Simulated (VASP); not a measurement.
Given:

```yaml
crystal:
  lattice:
    - [4.50900, 0.00000, 0.00000]
    - [0.00000, 4.50900, 0.00000]
    - [0.00000, 0.00000, 3.04567]
  atoms:
    - { symbol: V, position: [0.00000, 0.00000, 0.00000] }
    - { symbol: V, position: [0.50000, 0.50000, 0.50000] }
    - { symbol: O, position: [0.29964, 0.29964, 0.00000] }
    - { symbol: O, position: [0.70036, 0.70036, 0.00000] }
    - { symbol: O, position: [0.20036, 0.79964, 0.50000] }
    - { symbol: O, position: [0.79964, 0.20036, 0.50000] }
```

The numbers are results of PBE GGA, VASP's PBE PAW potentials (set 64) (plane waves; VASP), not measurements. Numerical set-up: 400 eV cut-off, 5×5×8 Γ-centred mesh, Gaussian smearing of 0.10 eV, potentials V_sv O.

The run has a spin-polarised start. It ends ferromagnetic. Other spin orders were not tried in this run.

Give the spin-up energies of bands 17 and 19 to 31 at the high-symmetry points, in eV from the Fermi level.

```tsv
band	Γ	X	M	Z	R	A
17	-5.12	-4.65	-3.97	-5.05	-4.81	-4.90
19	-3.77	-4.43	-3.45	-4.02	-3.74	-3.97
20	-3.61	-4.43	-3.45	-4.02	-3.74	-3.97
21	-1.96	-3.30	-2.75	-3.83	-3.33	-2.68
22	-1.53	-3.30	-2.75	-3.83	-3.33	-2.68
23	-1.53	-1.79	-2.36	-2.62	-2.11	-1.74
24	-1.03	-1.79	-2.36	-2.62	-2.11	-1.74
25	-0.78	-0.14	-0.72	0.06	-0.57	0.08
26	-0.48	-0.14	-0.72	0.06	-0.57	0.08
27	-0.34	0.39	-0.30	0.70	0.07	0.37
28	-0.33	0.39	-0.30	0.70	0.07	0.37
29	-0.33	0.93	1.33	1.17	1.42	0.57
30	1.86	0.93	1.33	1.17	1.42	0.57
31	1.90	3.45	3.27	2.96	2.06	2.95
```

Give the spin-down energies of bands 17 and 19 to 31 at the high-symmetry points, in eV from the Fermi level.

| band | Γ | X | M | Z | R | A |
|---|---|---|---|---|---|---|
| 17 | -4.96 | -4.52 | -4.05 | -4.89 | -4.80 | -4.72 |
| 19 | -3.81 | -4.34 | -3.27 | -3.93 | -3.77 | -3.87 |
| 20 | -3.66 | -4.34 | -3.27 | -3.93 | -3.77 | -3.87 |
| 21 | -2.05 | -3.20 | -2.82 | -3.75 | -3.18 | -2.60 |
| 22 | -1.65 | -3.20 | -2.82 | -3.75 | -3.18 | -2.60 |
| 23 | -1.65 | -1.93 | -2.42 | -2.64 | -2.25 | -1.83 |
| 24 | -1.21 | -1.93 | -2.42 | -2.64 | -2.25 | -1.83 |
| 25 | 0.63 | 1.18 | 0.62 | 1.49 | 0.56 | 1.25 |
| 26 | 0.75 | 1.18 | 0.62 | 1.49 | 0.56 | 1.25 |
| 27 | 0.81 | 1.51 | 0.90 | 1.60 | 1.53 | 1.55 |
| 28 | 0.87 | 1.51 | 0.90 | 1.60 | 1.53 | 1.55 |
| 29 | 0.87 | 1.87 | 2.14 | 2.09 | 2.28 | 1.63 |
| 30 | 2.62 | 1.87 | 2.14 | 2.09 | 2.28 | 1.63 |
| 31 | 2.83 | 3.88 | 3.95 | 3.46 | 2.74 | 3.45 |

It has no gap at this level: it comes out as a metal or semimetal.

The structure comes from a computed database's VO2 entry; how it stands against other phases isn't given here. The cell was not relaxed at this level.
